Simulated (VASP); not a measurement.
Calculation: PBE GGA, VASP's PBE PAW potentials (set 64) (plane waves; VASP).

The input files of a VASP run:

INCAR:
```
ALGO  =  Normal
EDIFF  =  1E-6
ENCUT  =  300
GGA  =  PE
ISIF  =  2
ISMEAR  =  -1
LASPH  =  .TRUE.
LCHARG  =  .FALSE.
LMAXMIX  =  4
LREAL  =  .FALSE.
LWAVE  =  .FALSE.
NELM  =  100
PREC  =  Accurate
SIGMA  =  0.136
SYSTEM  =  Sb
```

**KPOINTS**
```
Automatic mesh
0
Gamma
8 8 8
0 0 0
```

File POSCAR:
```
Sb
7.612270
  0.2842210011   0.1640950728   0.5000000000
 -0.2842210011   0.1640950728   0.5000000000
  0.0000000000  -0.3281901456   0.5000000000
Sb
2
Cartesian
 -0.0000000000   0.0000000000   0.4023900000
 -0.0000000000   0.0000000000   1.0976100000
```

POTCAR, in this order: Sb (PBE.64 set). Program: vasp_std.

Output

File OUTCAR:
```
 ion  position               nearest neighbor table
   1  0.268  0.268  0.268-   2 2.91   2 2.91   2 2.91   2 3.41   2 3.41   2 3.41
   2  0.732  0.732  0.732-   1 2.91   1 2.91   1 2.91   1 3.41   1 3.41   1 3.41
  LATTYP: Found a trigonal (rhomboedric) cell.
 ALAT       =     4.5528042510
 COS(alpha) =     0.5483388444
 Subroutine PRICEL returns:
 Original cell was already a primitive cell.
 Subroutine GETGRP returns: Found 12 space group operations
The static configuration has the point symmetry D_3d.
The dynamic configuration has the point symmetry D_3d.
 Subroutine INISYM returns: Found 12 space group operations
 Subroutine IBZKPT returns following result:
 Found     65 irreducible k-points:

 Following reciprocal coordinates:
            Coordinates               Weight
  0.000000  0.000000  0.000000      1.000000
  0.125000 -0.000000 -0.000000      6.000000
  0.250000 -0.000000 -0.000000      6.000000
  0.375000 -0.000000 -0.000000      6.000000
  0.500000 -0.000000 -0.000000      3.000000
  0.125000  0.125000 -0.000000      6.000000
  0.250000  0.125000 -0.000000     12.000000
  0.375000  0.125000 -0.000000     12.000000
  0.500000  0.125000 -0.000000     12.000000
 -0.375000  0.125000  0.000000     12.000000
 -0.250000  0.125000  0.000000     12.000000
 -0.125000  0.125000  0.000000      6.000000
  0.250000  0.250000 -0.000000      6.000000
  0.375000  0.250000 -0.000000     12.000000
  0.500000  0.250000 -0.000000     12.000000
 -0.375000  0.250000  0.000000     12.000000
 -0.250000  0.250000  0.000000      6.000000
  0.375000  0.375000 -0.000000      6.000000
  0.500000  0.375000  0.000000     12.000000
 -0.375000  0.375000  0.000000      6.000000
  0.500000  0.500000 -0.000000      3.000000
  0.125000  0.125000  0.125000      2.000000
  0.250000  0.125000  0.125000      6.000000
  0.375000  0.125000  0.125000      6.000000
  0.500000  0.125000  0.125000      6.000000
 -0.375000  0.125000  0.125000      6.000000
 -0.250000  0.125000  0.125000      6.000000
 -0.125000  0.125000  0.125000      6.000000
  0.250000  0.250000  0.125000      6.000000
  0.375000  0.250000  0.125000     12.000000
  0.500000  0.250000  0.125000     12.000000
 -0.375000  0.250000  0.125000     12.000000
 -0.250000  0.250000  0.125000     12.000000
 -0.125000  0.250000  0.125000     12.000000
  0.375000  0.375000  0.125000      6.000000
  0.500000  0.375000  0.125000     12.000000
 -0.375000  0.375000  0.125000     12.000000
 -0.250000  0.375000  0.125000     12.000000
 -0.125000  0.375000  0.125000     12.000000
  0.500000  0.500000  0.125000      6.000000
   k-points           NKPTS =     65   k-points in BZ     NKDIM =     65   number of bands    NBANDS=      9
   number of dos      NEDOS =    301   number of ions     NIONS =      2
   total plane-waves  NPLWV =  21952
   dimension x,y,z NGX =    28 NGY =   28 NGZ =   28
   dimension x,y,z NGXF=    56 NGYF=   56 NGZF=   56
   ions per type =               2
   PREC   = accura    normal or accurate (medium, high low for compatibility)
   ISTART =      0    job   : 0-new  1-cont  2-samecut
   ICHARG =      2    charge: 1-file 2-atom 10-const
   ISPIN  =      1    spin polarized calculation?
   LNONCOLLINEAR =      F non collinear calculations
   LSORBIT =      F    spin-orbit coupling
   INIWAV =      1    electr: 0-lowe 1-rand  2-diag
   ENCUT  =  300.0 eV  22.05 Ry    4.70 a.u.   6.43  6.43  6.43*2*pi/ulx,y,z
   NELM   =    100;   NELMIN=  2; NELMDL= -5     # of ELM steps
   EDIFF  = 0.1E-05   stopping-criterion for ELM
   LREAL  =      F    real-space projection
   NLSPLINE    = F    spline interpolate recip. space projectors
...
```

OSZICAR:
```
       N       E                     dE             d eps       ncg     rms          rms(c)
DAV:   1     0.239571202408E+02    0.23957E+02   -0.27281E+03  1170   0.557E+02
DAV:   2    -0.729220033696E+01   -0.31249E+02   -0.30261E+02  1612   0.996E+01
DAV:   3    -0.826962144914E+01   -0.97742E+00   -0.96802E+00  1373   0.214E+01
DAV:   4    -0.827702543025E+01   -0.74040E-02   -0.74010E-02  1429   0.219E+00
DAV:   5    -0.827708216636E+01   -0.56736E-04   -0.56735E-04  1306   0.178E-01    0.299E+00
DAV:   6    -0.827504877253E+01    0.20334E-02   -0.28925E-03  1296   0.446E-01    0.182E+00
DAV:   7    -0.827407363647E+01    0.97514E-03   -0.70143E-03  1219   0.690E-01    0.774E-02
DAV:   8    -0.827418069256E+01   -0.10706E-03   -0.24172E-04  1289   0.116E-01    0.250E-02
DAV:   9    -0.827421391947E+01   -0.33227E-04   -0.52001E-05  1228   0.541E-02    0.732E-03
DAV:  10    -0.827421436797E+01   -0.44851E-06   -0.60069E-06  1416   0.160E-02
   1 F= -.82742144E+01 E0= -.82636225E+01  d E =-.211837E-01
```

OUTCAR:
```
------------------------ aborting loop because EDIFF is reached ----------------------------------------
  FORCE on cell =-STRESS in cart. coord.  units (eV):
  Direction    XX          YY          ZZ          XY          YZ          ZX
  --------------------------------------------------------------------------------------
  Total        0.8464215      0.8464215      0.7261385      0.0000000      0.0000000      0.0000000
  in kB       21.9726148     21.9726152     18.8501392      0.0000000      0.0000000      0.0000000
  external PRESSURE =      20.9317897 kB  Pullay stress =       0.0000000 kB
  volume of cell :       61.72
      direct lattice vectors                 reciprocal lattice vectors
     2.163567000  1.249136000  3.806135000     0.231099846  0.133425557  0.087577906
    -2.163567000  1.249136000  3.806135000    -0.231099846  0.133425557  0.087577906
     0.000000000 -2.498272000  3.806135000     0.000000000 -0.266851114  0.087577906
 POSITION                                       TOTAL-FORCE (eV/Angst)
 -----------------------------------------------------------------------------------
      0.00000      0.00000      3.06310         0.000000     -0.000000     -0.322412
      0.00000      0.00000      8.35530         0.000000      0.000000      0.322412
 -----------------------------------------------------------------------------------
    total drift:                                0.000000      0.000000     -0.000000
  FREE ENERGIE OF THE ION-ELECTRON SYSTEM (eV)
  ---------------------------------------------------
  free  energy   TOTEN  =        -8.2742143680 eV

  energy  without entropy=       -8.2530306760  energy(sigma->0) =       -8.26362252
```
(Selected blocks of OUTCAR.)

### OUTCAR
```
 val. band max:        6.7977960793   @ k =   0.5000  -0.0000  -0.0000

 cond. band min:       7.0611749376   @ k =   0.3750   0.2500   0.2500


 Fermi energy:         7.0418458719

 k-point     1 :       0.0000    0.0000    0.0000
  band No.  band energies     occupation
      1      -5.5768      2.00000
      2       2.1345      2.00000
      3       5.0207      2.00000
      4       5.2466      2.00000
      5       5.2466      2.00000
      6       8.9117      0.00000
      7       9.6400      0.00000
      8       9.6400      0.00000
      9      12.2057      0.00000

 k-point     2 :       0.1250   -0.0000   -0.0000
  band No.  band energies     occupation
      1      -5.4076      2.00000
      2       1.4523      2.00000
      3       5.0442      2.00000
      4       5.1930      2.00000
      5       5.4800      1.99998
      6       8.8727      0.00000
      7       9.2378      0.00000
      8       9.3086      0.00000
      9      11.6236      0.00000

 k-point     3 :       0.2500   -0.0000   -0.0000
  band No.  band energies     occupation
      1      -4.9055      2.00000
      2       0.0477      2.00000
      3       5.0214      2.00000
      4       5.0886      2.00000
      5       5.9157      1.99949
      6       8.2204      0.00034
      7       8.4545      0.00006
      8       8.5685      0.00003
      9      11.9354      0.00000

 k-point     4 :       0.3750   -0.0000   -0.0000
  band No.  band energies     occupation
      1      -4.0971      2.00000
      2      -1.4467      2.00000
      3       5.0167      2.00000
      4       5.0776      2.00000
      5       6.3102      1.99082
      6       7.4336      0.10622
      7       7.6309      0.02596
      8       7.9407      0.00269
      9      13.0851      0.00000

 k-point     5 :       0.5000   -0.0000   -0.0000
  band No.  band energies     occupation
      1      -3.2987      2.00000
      2      -2.4927      2.00000
      3       4.9963      2.00000
...
```

Unless said otherwise, spin-orbit coupling is left out, though it shifts the bands of the heavy elements here.

The structure comes from a computed database's Sb entry; how it stands against other phases isn't given here. The cell was not relaxed at this level.

The "val. band max" and "cond. band min" lines give only the mesh levels just below and just above the Fermi energy, not the edges of a gap: this run finds Sb metallic (a semimetal), with no band gap.
